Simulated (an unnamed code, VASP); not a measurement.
# Sb in two plane-wave programs, part 2 of 2

Aim: how closely do two programs agree when they are given the same cell, functional and k mesh? Of the first pair: The structure shown is the start of the unnamed-code relaxation below; VASP solves that cell, so the two are compared at the walk's first step.

VASP 6.6.1 and the unnamed code.

So far. Step 3 (VASP: single point, PBE, start cell, pair 1): The run ends at a pressure of 0.30 GPa, with forces up to 0.23 eV/Å. Step 7 (VASP: single point, PBE, relaxed atoms in a fixed cell …): The run ends at a pressure of 0.23 GPa, with forces up to 0.087 eV/Å.

## (8) Side by side

What differs besides the data sets and the points named for the pairs above, as far as they apply: the data sets hold 30 valence electrons in the unnamed code (on its PAW soft_1 files) and 10 in VASP. Total energies have different zeros and are not compared.

Compared:

| quantity | unnamed code | VASP | difference |
| --- | --- | --- | --- |
| gap on the k mesh (eV) | 1.090 | 1.098 | -0.008 |

Forces (eV/Å; atoms numbered as in POSCAR):

| atom | unnamed code x, y, z | VASP x, y, z |
| --- | --- | --- |
| Sb1 | 0.000, 0.000, 0.000 | 0.000, 0.000, 0.087 |
| Sb2 | 0.000, 0.000, 0.000 | 0.000, 0.000, -0.087 |

The forces differ by 50 meV/Å r.m.s., where the r.m.s. force is 0.000 eV/Å in the unnamed code and 0.050 eV/Å in VASP: the atoms lie near their places of rest in the unnamed code, so a percentage would say little (all taken over all components). A gap on the mesh is an upper bound, since the band edges may lie between its points. Where the cell holds vacuum, a pressure given here is an average over it and none of the material.

## (9) the unnamed code: relaxation, PBE

The two programs are compared at the cell with which this relaxation starts, whose forces are those of its first step.

The structure compared here is the start of the unnamed-code relaxation; VASP solves that cell, so the two are compared at the walk's first step.

input.yaml reads:

```yaml
crystal:
  lattice:
    - [3.9995598203, 0.0, 0.0]
    - [-1.9997799102, 3.5708457818, 0.0]
    - [0.0, 0.0, 27.08]
  atoms:
    - { symbol: Sb, position: [0.3342752196, 0.6685504393, 0.3997102927] }
    - { symbol: Sb, position: [0.6657247804, 0.3314495607, 0.3388421445] }
  periodic: [true, true, false]
kpoints:
  mp_grid: { grid: [9, 9, 1] }
hamiltonian:
  xc: pbe
  pseudopotentials: { kind: paw, paw: { folder: soft_1 } }
scf:
  occupations: { method: gaussian, width: 0.02 }
output:
  forces: true
  stress: true
  eigenvalues: true
relax:
  adjacent_minimum: "off"
  f_tol: 0.001
  max_steps: 60
```

The run is started by

```sh
> dft run input.yaml --threads 4 --pin off --max-ram 16384MiB --backend cpu --events-out ev --progress --plain --runs-dir out
```

Numbers of over 12 decimals in the logs are rounded to 6 here.

The program printed:

```text
[...]
Crystal: 2 atoms, lattice volume = 386.751 Å³
Basis set: ecut = 420 eV, 7539 PW (Γ), exchange–correlation on 54×60×384 points (8 copies of the dense FFT grid, shifted against one another)
Bands: 19, of which v1, the nominal top of the filled ones, is band 15 counted from 1 (14 counted from 0)
Symmetry: 4 space group operations
[...]
--- Relaxed structure (4 steps of the walk, 3 accepted, 0 SCFs on fresh bases) ---
  F+E_penalty+E_count = -12968.97788961 eV   max|allowed force component| = 4.875e-4 eV/Å
  cell:  # Å, volume = 386.7515 Å³
    - [3.9995598203, 2.800146300168365e-11, 0.0]
    - [-1.999779910175, 3.570846, 0.0]
    - [0.0, 0.0, 27.08]
  atoms:
    - { symbol: Sb, position: [0.334768, 0.669536, 0.399847] }
    - { symbol: Sb, position: [0.665232, 0.330464, 0.338705] }
[key lines of the parts left out:]
SCF converged after 4 iterations
Free energy (F): -12968.977890 eV
Fermi energy:    -4.051195 eV
P = ½ c Tr σ = 0.6316 N/m
```

The job ended after 11 s (4 threads of Arm Neoverse V1, shared host; peak memory 0.67 GiB).

## (10) VASP: single point, PBE, start cell, pair 3

The same cell, functional, mesh and smearing now go to VASP, with its own data sets.

INCAR reads:

```
SYSTEM = Sb
PREC = Accurate
ENCUT = 400
EDIFF = 1E-06
NELM = 120
ISMEAR = 0
SIGMA = 0.02
LREAL = .FALSE.
ALGO = Normal
GGA = PE
NBANDS = 11
LORBIT = 11
LWAVE = .FALSE.
LCHARG = .FALSE.
ISIF = 2
LDIPOL = .TRUE.
IDIPOL = 3
DIPOL = 0.5 0.5 0.369
LVHAR = .TRUE.
LASPH = .TRUE.
GGA_COMPAT = .FALSE.
EFERMI = MIDGAP
NELMDL = -8
KPAR = 2
```

POSCAR reads:

```
Sb
1.0
    3.9995598203      0.0000000000      0.0000000000
   -1.9997799102      3.5708457818      0.0000000000
    0.0000000000      0.0000000000     27.0800000000
Sb
2
Direct
    0.3342753251      0.6685505972      0.3997103028
    0.6657247809      0.3314495087      0.3388421344
```

KPOINTS reads:

```
Automatic mesh
0
Gamma
9 9 1
0 0 0
```

PAW data sets: Sb (PBE family, release 64).

The run is started by

```sh
> mpirun -np 2 vasp_std
```

The program printed:

```text
[... set-up lines as in an earlier step ...]
 entering main loop
       N       E                     dE             d eps       ncg     rms          rms(c)
DAV:   1     0.520072600731E+02    0.52007E+02   -0.22682E+03   550   0.454E+02
DAV:   2    -0.318081583796E+01   -0.55188E+02   -0.50206E+02   796   0.827E+01
DAV:   3    -0.807286593018E+01   -0.48921E+01   -0.48772E+01   860   0.319E+01
DAV:   4    -0.813626651746E+01   -0.63401E-01   -0.63376E-01   681   0.443E+00
[...]
DAV:  20    -0.809011002137E+01   -0.69215E-05   -0.17301E-07   654   0.102E-03    0.121E-04
DAV:  21    -0.809011282826E+01   -0.28069E-05   -0.93576E-08   615   0.672E-04    0.533E-05
DAV:  22    -0.809011327906E+01   -0.45080E-06   -0.47335E-09   549   0.174E-04
   1 F= -.80901133E+01 E0= -.80901133E+01  d E =0.000000E+00
```

Parts of OUTCAR (step 10):

```text
  Total        1.0636111      0.2354850      0.2564090     -0.0000000      0.0728220     -0.0000000
  in kB        4.4061725      0.9755328      1.0622139     -0.0000000      0.3016763     -0.0000000
  external PRESSURE =       2.1479730 kB  Pullay stress =       0.0000000 kB

 POSITION                                       TOTAL-FORCE (eV/Angst)
 -----------------------------------------------------------------------------------
      0.00000      2.38729     10.82415        -0.000000      0.044135      0.158848
      1.99978      1.18356      9.17584         0.000000     -0.044135     -0.158848
 -----------------------------------------------------------------------------------
    total drift:                               -0.000035     -0.000003      0.000022

  FREE ENERGIE OF THE ION-ELECTRON SYSTEM (eV)
  ---------------------------------------------------
  free  energy   TOTEN  =        -8.0901132791 eV

  energy  without entropy=       -8.0901132791  energy(sigma->0) =       -8.09011328

[... 3 further parts left out ...]
[key lines of the parts left out:]
E-fermi :  -2.3287
```

The run ends at a pressure of 0.21 GPa, with forces up to 0.16 eV/Å.

## (11) Side by side

What differs besides the data sets and the points named for the pairs above, as far as they apply: the data sets hold 30 valence electrons in the unnamed code (on its PAW soft_1 files) and 10 in VASP. Total energies have different zeros and are not compared.

Forces (eV/Å; atoms numbered as in POSCAR):

| atom | unnamed code x, y, z | VASP x, y, z |
| --- | --- | --- |
| Sb1 | 0.000, 0.042, 0.070 | 0.000, 0.044, 0.159 |
| Sb2 | 0.000, -0.042, -0.070 | 0.000, -0.044, -0.159 |

The forces differ by 51 meV/Å r.m.s., which is 53.8 % of the r.m.s. force of 0.095 eV/Å (both taken over all components). Where the cell holds vacuum, a pressure given here is an average over it and none of the material.

## (12) Results

```json
{"r.m.s. force difference (single point, PBE, start cell, pair 1)": "53 meV/Å", "r.m.s. force difference (single point, PBE, relaxed atoms in a fixed cell, pair 2)": "50 meV/Å", "r.m.s. force difference (single point, PBE, start cell, pair 3)": "51 meV/Å"}
```

**Reading.** The r.m.s. force difference is 53 meV/Å (single point, PBE, start cell, pair 1), beyond the 12 meV/Å picked in this series as the mark of a large difference. The data sets hold unlike numbers of valence electrons (30 in the unnamed code and 10 in VASP), so part of the differences may come from the potentials. Single point, PBE, start cell, pair 1, VASP with the data sets Sb_d_GW: r.m.s. force difference goes from 53 to 0.97 meV/Å. What causes the difference of the single point, PBE, relaxed atoms in a fixed cell, pair 2 pair stays open here. What causes the difference of the single point, PBE, start cell, pair 3 pair stays open here. 13 further pairs of this series are not shown here. Such differences can come from data sets, numerical settings and the points named under the comparisons, not from the functional's error against experiment.

[Lines on the potential files, build, host, timing and source positions are cut from VASP's logs without a mark.]

[Logs are printed without paths, hosts, clocks, repeated set-up lines and the standing remarks that a program may print on its own settings, such as how far it seeks lower states.]

[Hosts, paths, dates, database ids (printed as entryN), source tags and the programs' standing remarks are cut or masked in the printed files.]

[VASP runs that did not converge can be left out without a line of their own.]
